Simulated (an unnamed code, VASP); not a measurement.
# Cu (Cu(110)-(1x2) missing row) in two plane-wave programs

One calculation is typed for both programs; each brings its own data sets. How far apart do they land? Of the first pair: The structure shown is the start of the unnamed-code relaxation below; VASP solves that cell, so the two are compared at the walk's first step.

Method: plane waves, with VASP 6.6.1 beside it; PBE with D3(BJ), in the unnamed code.

### Step 1. The starting structure

The cell holds 9 atoms: 9 Cu. Its edges and angles: a = 7.220 Å, b = 2.553 Å, c = 22.105 Å, α = 90.0°, β = 90.0°, γ = 90.0°. Vacuum lies along c.

### Step 2. The unnamed code: relaxation, PBE with D3(BJ)

The unnamed code runs on its default PAW (the set named soft_2) files.

The two programs are compared at the cell with which this relaxation starts, whose forces are those of its first step.

input.yaml

```yaml
crystal:
  lattice:
    - [7.22, 0.0, 0.0]
    - [0.0, 2.5526554801, 0.0]
    - [0.0, 0.0, 22.1053109602]
  atoms:
    - { symbol: Cu, position: [0.0, 0.0, 0.384522978] }
    - { symbol: Cu, position: [0.5, 0.0, 0.384522978] }
    - { symbol: Cu, position: [0.25, 0.5, 0.442261489] }
    - { symbol: Cu, position: [0.75, 0.5, 0.442261489] }
    - { symbol: Cu, position: [0.0, 0.0, 0.5] }
    - { symbol: Cu, position: [0.5, 0.0, 0.5] }
    - { symbol: Cu, position: [0.25, 0.5, 0.557738511] }
    - { symbol: Cu, position: [0.75, 0.5, 0.557738511] }
    - { symbol: Cu, position: [0.0, 0.0, 0.615477022] }
kpoints:
  mp_grid: { grid: [4, 11, 1] }
hamiltonian:
  xc: pbe
  dispersion: d3bj
scf:
  occupations: { method: fermi_dirac, width: 0.1 }
  convergence: { dr2_threshold: 1.0e-08 }
efield:
  axis: 3
  dipole_correction: true
  ramp_position: 0.97
  ramp_width: 0.06
relax:
  f_tol: 0.015
  max_steps: 90
  constraints: [{ sites: [0, 1, 2, 3] }]
output:
  write_potential: true
  write_density: true
  volumetric_format: npy
```

The run is started by

```console
$ dft run input.yaml --threads 4 --pin off --max-ram 6144MiB --backend cpu --events-out ev --progress --plain --runs-dir out
```

Numbers of over 12 decimals in the logs are rounded to 6 here.

What it wrote:

```text
Engine: dft, x86_64-unknown-linux-gnu
Pseudopotentials: kind: paw
Pseudopotential: Cu, paw, valence charge 19, recommended cutoff 420 eV (normal), Cu.paw
Functional definition: PBE
  parameter kappa = 0.804
  parameter beta = 0.066725
  exchange = pbe_x(kappa = kappa, mu = beta*pi^2/3)
  correlation = pbe_c(beta = beta)
Crystal: 9 atoms, lattice volume = 407.405 Å³
Basis set: ecut = 420 eV, 7981 PW (Γ), exchange–correlation on 100×36×300 points (8 copies of the dense FFT grid, shifted against one another)
Bands: 103, of which v1, the nominal top of the filled ones, is band 86 counted from 1 (85 counted from 0)
Symmetry: 4 space group operations
Space group: Pmm2 (ITA 25), of the structure as read, at distance tolerance 7.4e-5 Å
k-points: 18 of 44
Non-local potential: Cu, projectors of the file, l = 0: 3, l = 1: 2, l = 2: 3, l = 3: 1
PAW form: soft (Blöchl's): semilocal exchange-correlation on the pseudo side does not see the compensation charge
PAW one-centre angular grid: Cu, 590 points (default); XC on 64 Gauss nodes
Initial density: superposition of atomic densities (neutral atoms: chi_scale 0, normalization atom), corrected by the library's trained network
Initial wavefunctions: pseudopotential atomic-orbital guess
Functional: x = pbe(κ = 0.804, μ = 0.219515), c = pbe(β = 0.066725)
SCF iter   1: F=—  HF=-59626.126190 eV  |F-HF|=—  |Δ(HF+E_count)|=         —  Δρ=1.98e-3  dr2=5.23e-2  ethr=1.77e-3  p=-0.020 e·Å  D=-8.92e-3 V/Å  ΔV_dip=0.20 eV  dr2_dipole=6.68e-3  V_vac-E_F(+/−)=4.49/4.29 eV  ⟨swp⟩=9.6  Hψ=8732  notcnv=0  defer=51
efield: sawtooth ramp at fractional position 0.9700 (set: `efield.ramp_position`, or a place that a band, a saddle search or an elastic batch's reference lends), width 0.0600; the density the first Hamiltonian is built on has a dipole p = -0.020 e·Å; the dipole correction subtracts the counter field D = -8.92e-3 V/Å, which shifts the + side's vacuum level by +0.20 eV against the − side's; the planar-averaged density in the ramp window peaks in size at 6.1e-6 e/Å³
preconditioner: auto → LDOS  [metal: Δε(μ)=0.028 eV  Ē_g=7.483 eV  σ=0.100 eV  W_gap=0.07  n_scr=68 (ndim 8)  ℏωp=18.3 eV  f_vac=0.672  D(μ)=2.55/eV (n_scr^D=16)  β→1.0]
SCF iter   2: F=—  HF=-59626.152833 eV  |F-HF|=—  |Δ(HF+E_count)|=   2.66e-2  Δρ=5.05e-3  dr2=7.53e-2  ethr=3.06e-5  p=-0.014 e·Å  D=-6.15e-3 V/Å  ΔV_dip=0.14 eV  dr2_dipole=6.42e-4  V_vac-E_F(+/−)=4.54/4.40 eV  ⟨swp⟩=2.4  Hψ=3697  notcnv=0  defer=106
SCF iter   3: F=—  HF=-59626.146608 eV  |F-HF|=—  |Δ(HF+E_count)|=   6.22e-3  Δρ=4.16e-3  dr2=4.00e-2  ethr=3.06e-5  p=-0.010 e·Å  D=-4.66e-3 V/Å  ΔV_dip=0.10 eV  dr2_dipole=4.95e-5  V_vac-E_F(+/−)=4.51/4.41 eV  ⟨swp⟩=2.0  Hψ=3491  notcnv=0  defer=106
SCF iter   4: F=—  HF=-59626.137484 eV  |F-HF|=—  |Δ(HF+E_count)|=   9.12e-3  Δρ=5.76e-4  dr2=8.30e-4  ethr=2.34e-5  p=-0.012 e·Å  D=-5.34e-3 V/Å  ΔV_dip=0.12 eV  dr2_dipole=3.61e-6  V_vac-E_F(+/−)=4.49/4.38 eV  ⟨swp⟩=2.1  Hψ=2907  notcnv=0  defer=104
SCF iter   5: F=—  HF=-59626.137294 eV  |F-HF|=—  |Δ(HF+E_count)|=   1.90e-4  Δρ=3.57e-4  dr2=3.22e-4  ethr=4.85e-7  p=-0.013 e·Å  D=-5.62e-3 V/Å  ΔV_dip=0.12 eV  dr2_dipole=1.53e-7  V_vac-E_F(+/−)=4.50/4.38 eV  ⟨swp⟩=2.7  Hψ=3630  notcnv=0  defer=103
SCF iter   6: F=—  HF=-59626.137247 eV  |F-HF|=—  |Δ(HF+E_count)|=   4.72e-5  Δρ=4.66e-5  dr2=1.12e-5  ethr=1.89e-7  p=-0.012 e·Å  D=-5.54e-3 V/Å  ΔV_dip=0.12 eV  dr2_dipole=1.67e-8  V_vac-E_F(+/−)=4.50/4.38 eV  ⟨swp⟩=2.0  Hψ=2551  notcnv=0  defer=103
SCF iter   7: F=—  HF=-59626.137116 eV  |F-HF|=—  |Δ(HF+E_count)|=   1.31e-4  Δρ=7.20e-5  dr2=1.44e-5  ethr=6.57e-9  p=-0.012 e·Å  D=-5.50e-3 V/Å  ΔV_dip=0.12 eV  dr2_dipole=2.32e-7  V_vac-E_F(+/−)=4.50/4.38 eV  ⟨swp⟩=2.8  Hψ=3605  notcnv=0  defer=100
SCF iter   8: F=—  HF=-59626.137115 eV  |F-HF|=—  |Δ(HF+E_count)|=   4.24e-7  Δρ=2.49e-5  dr2=2.08e-6  ethr=6.57e-9  p=-0.012 e·Å  D=-5.48e-3 V/Å  ΔV_dip=0.12 eV  dr2_dipole=3.54e-8  V_vac-E_F(+/−)=4.50/4.38 eV  ⟨swp⟩=2.0  Hψ=2652  notcnv=0  defer=100
SCF iter   9: F=—  HF=-59626.137116 eV  |F-HF|=—  |Δ(HF+E_count)|=   2.89e-7  Δρ=8.53e-6  dr2=2.65e-7  ethr=1.22e-9  p=-0.012 e·Å  D=-5.48e-3 V/Å  ΔV_dip=0.12 eV  dr2_dipole=7.80e-9  V_vac-E_F(+/−)=4.50/4.38 eV  ⟨swp⟩=2.0  Hψ=2616  notcnv=0  defer=100
SCF iter  10: F=—  HF=-59626.137116 eV  |F-HF|=—  |Δ(HF+E_count)|=   2.72e-7  Δρ=5.47e-6  dr2=7.73e-8  ethr=1.55e-10  p=-0.012 e·Å  D=-5.47e-3 V/Å  ΔV_dip=0.12 eV  dr2_dipole=3.76e-13  V_vac-E_F(+/−)=4.50/4.38 eV  ⟨swp⟩=2.0  Hψ=2649  notcnv=0  defer=100
SCF iter  11: F=-59626.137116 eV  HF=-59626.137116 eV  |F-HF|=3.17e-8  |Δ(HF+E_count)|=   7.70e-8  Δρ=1.53e-6  dr2=7.29e-9  ethr=5.85e-12  p=-0.012 e·Å  D=-5.47e-3 V/Å  ΔV_dip=0.12 eV  dr2_dipole=7.03e-11  V_vac-E_F(+/−)=4.50/4.38 eV  ⟨swp⟩=7.4  Hψ=12597  notcnv=0
SCF 1 converged in 11 iterations: F = -59626.137116 eV  dr2 = 7.29e-9
[...]
SCF iter   3: F=—  HF=-59626.194658 eV  |F-HF|=—  |Δ(HF+E_count)|=   1.47e-5  Δρ=5.50e-4  dr2=7.42e-4  ethr=2.33e-7  p=-0.017 e·Å  D=-7.36e-3 V/Å  ΔV_dip=0.16 eV  dr2_dipole=6.55e-6  V_vac-E_F(+/−)=4.56/4.39 eV  ⟨swp⟩=2.2  Hψ=3319  notcnv=0  defer=106
SCF iter   4: F=—  HF=-59626.194545 eV  |F-HF|=—  |Δ(HF+E_count)|=   1.14e-4  Δρ=2.14e-4  dr2=1.15e-4  ethr=2.33e-7  p=-0.016 e·Å  D=-7.30e-3 V/Å  ΔV_dip=0.16 eV  dr2_dipole=1.25e-7  V_vac-E_F(+/−)=4.56/4.39 eV  ⟨swp⟩=2.0  Hψ=2514  notcnv=0  defer=106
SCF iter   5: F=—  HF=-59626.194526 eV  |F-HF|=—  |Δ(HF+E_count)|=   1.83e-5  Δρ=5.67e-5  dr2=7.63e-6  ethr=6.74e-8  p=-0.016 e·Å  D=-7.22e-3 V/Å  ΔV_dip=0.16 eV  dr2_dipole=1.49e-8  V_vac-E_F(+/−)=4.55/4.39 eV  ⟨swp⟩=2.0  Hψ=2479  notcnv=0  defer=106
SCF iter   6: F=—  HF=-59626.194412 eV  |F-HF|=—  |Δ(HF+E_count)|=   1.14e-4  Δρ=1.09e-5  dr2=3.09e-7  ethr=4.46e-9  p=-0.016 e·Å  D=-7.20e-3 V/Å  ΔV_dip=0.16 eV  dr2_dipole=4.33e-9  V_vac-E_F(+/−)=4.55/4.39 eV  ⟨swp⟩=2.0  Hψ=2680  notcnv=0  defer=106
SCF iter   7: F=—  HF=-59626.194412 eV  |F-HF|=—  |Δ(HF+E_count)|=   4.38e-7  Δρ=5.44e-6  dr2=7.92e-8  ethr=1.81e-10  p=-0.016 e·Å  D=-7.19e-3 V/Å  ΔV_dip=0.16 eV  dr2_dipole=2.28e-9  V_vac-E_F(+/−)=4.55/4.39 eV  ⟨swp⟩=2.1  Hψ=3243  notcnv=0  defer=106
SCF iter   8: F=—  HF=-59626.194412 eV  |F-HF|=—  |Δ(HF+E_count)|=   7.97e-8  Δρ=2.26e-6  dr2=1.38e-8  ethr=4.63e-11  p=-0.016 e·Å  D=-7.19e-3 V/Å  ΔV_dip=0.16 eV  dr2_dipole=2.67e-10  V_vac-E_F(+/−)=4.55/4.39 eV  ⟨swp⟩=2.0  Hψ=2574  notcnv=0  defer=106
SCF iter   9: F=-59626.194413 eV  HF=-59626.194413 eV  |F-HF|=9.14e-9  |Δ(HF+E_count)|=   2.29e-8  Δρ=4.31e-7  dr2=8.06e-10  ethr=5.85e-12  p=-0.016 e·Å  D=-7.19e-3 V/Å  ΔV_dip=0.16 eV  dr2_dipole=4.82e-11  V_vac-E_F(+/−)=4.55/4.39 eV  ⟨swp⟩=8.4  Hψ=11323  notcnv=0
SCF 4 converged in 9 iterations: F = -59626.194413 eV  dr2 = 8.06e-10
relax step   4: F+E_penalty+E_count = -59626.19441252 eV  Δ(F+E_penalty+E_count) = -3.591e-4 eV  max|allowed force component| = 1.145e-2 eV/Å  Δτ_max = 0.0066 Å  (9 SCF iters, accepted)
NSCF: frozen V_eff on 18 k-points
the search or the solves at the SCF's close seem to have found levels that the self-consistency loop had missed (the run counts 1). By its estimate they hold under 1e-12 electrons; where the run keeps them, the occupations were computed again with them
SCF converged after 9 iterations
Free energy (F): -59626.194413 eV
Harris-Foulkes:  -59626.194413 eV  (|F-HF|=9.14e-9)
Internal energy: -59626.107785 eV  (E = F + TS)
E sigma→0 (E₀):  -59626.151099 eV
Entropy (-TS):   -0.086627 eV (-9.625 meV/atom)
Fermi energy:    1.100109 eV
Dipole field:    D = -0.007187 V/Å  (p = -0.016181 e·Å, saw-weighted, corrected)
Work function:   Φ+ = 4.5525 eV   Φ− = 4.3936 eV
Levels:          The Fermi level and band energies are counted from a zero that moves with the ramp; work functions are not
--- Per-component energies (eV) ---
  E_band       = -5867.480576
  E_kinetic    = 2696.242790
  E_local      = -329368.252390  (includes V_loc(G=0)·N_el)
  E_nonlocal   = 3528.803202
  E_hartree    = 161203.335543
  E_xc         = -797.478966
  E_vxc        = -1028.296306  (∫ρ·V_xc dr)
  E_paw        = -14985.107656  (= ΣΔE_a)
  E_vpaw       = -4102.265372  (= ΣTr[D̂ρ^β])
  E_aug_tail   = 0.002482  (compensation charges beyond the density's cutoff)
  E_efield     = 0.000058  (sawtooth field / dipole correction)
  E_vefield    = -0.386038  (∫n·V_field dr)
  E_ewald      = 118099.577551
  E_disp       = -3.230401  (pairwise vdW)
  E_smearing   = -0.086627  (= −TS)
  E_closure    = 0.000000  (closes the sum)
  Σ components = -59626.194413   (vs F -59626.194413, Δ=0.00e0)
--- Forces (eV/Å), atoms counted from 1 ---
  atom   1  Cu     0.00000000     0.00000000     0.38007723
  atom   2  Cu     0.00000000     0.00000000     0.46763387
  atom   3  Cu     0.12579373     0.00000000    -0.42838743
  atom   4  Cu    -0.12579373     0.00000000    -0.42838743
  atom   5  Cu     0.00000000     0.00000000     0.01144955
  atom   6  Cu     0.00000000     0.00000000     0.00411635
  atom   7  Cu     0.00160571     0.00000000    -0.00222473
  atom   8  Cu    -0.00160571     0.00000000    -0.00222473
  atom   9  Cu     0.00000000     0.00000000    -0.00207243
  max |Σ_I F_I| component: 1.97e-5 eV/Å
--- Band table (eV; the first three rows and the last of 18) ---
  k-point 0: bands = [... 82 lower, -0.3692, -0.3075, -0.2277, -0.2155, 0.1920, 0.3910, 1.5113, 1.9644, ... 13 higher]
  k-point 1: bands = [... 82 lower, -0.3566, -0.3465, -0.3110, 0.0148, 0.5683, 0.6720, 1.9628, 2.1568, ... 13 higher]
  k-point 2: bands = [... 82 lower, -0.2973, -0.1609, -0.0972, 0.3785, 1.2134, 1.2824, 2.6957, 2.9739, ... 13 higher]
  k-point 17: bands = [... 82 lower, 0.6270, 1.9003, 2.1503, 2.2221, 2.5053, 3.8105, 4.0163, 4.0394, ... 13 higher]
--- Relaxed structure (4 steps of the walk, 4 accepted, 0 SCFs on fresh bases) ---
  F+E_penalty+E_count = -59626.19441252 eV   max|allowed force component| = 1.145e-2 eV/Å
  atoms:
    - { symbol: Cu, position: [0.0, 0.0, 0.384522978] }
    - { symbol: Cu, position: [0.5, 0.0, 0.384522978] }
    - { symbol: Cu, position: [0.25, 0.5, 0.442261] }
    - { symbol: Cu, position: [0.750000, 0.5, 0.442261] }
    - { symbol: Cu, position: [0.0, 0.0, 0.497783] }
    - { symbol: Cu, position: [0.5, 0.0, 0.500949] }
    - { symbol: Cu, position: [0.254477, 0.5, 0.556240] }
    - { symbol: Cu, position: [0.745523, 0.5, 0.556240] }
    - { symbol: Cu, position: [0.0, 0.0, 0.607290] }
```

Wall time 39 s (4 threads of Intel Xeon 6975P-C (Granite Rapids), shared host); peak memory 1.4 GiB.

The column dr2 measures how far the density is from self-consistency, as an energy; F and HF (Harris–Foulkes) agree once it is small.

(Continued in part 2 of 2.)

[Lines on the potential files, build, host, timing and source positions are cut from VASP's logs without a mark.]

[Logs are printed without paths, hosts, clocks, repeated set-up lines and the standing remarks that a program may print on its own settings, such as how far it seeks lower states.]

[Hosts, paths, dates, database ids (printed as entryN), source tags and the programs' standing remarks are cut or masked in the printed files.]

[VASP runs that did not converge can be left out without a line of their own.]
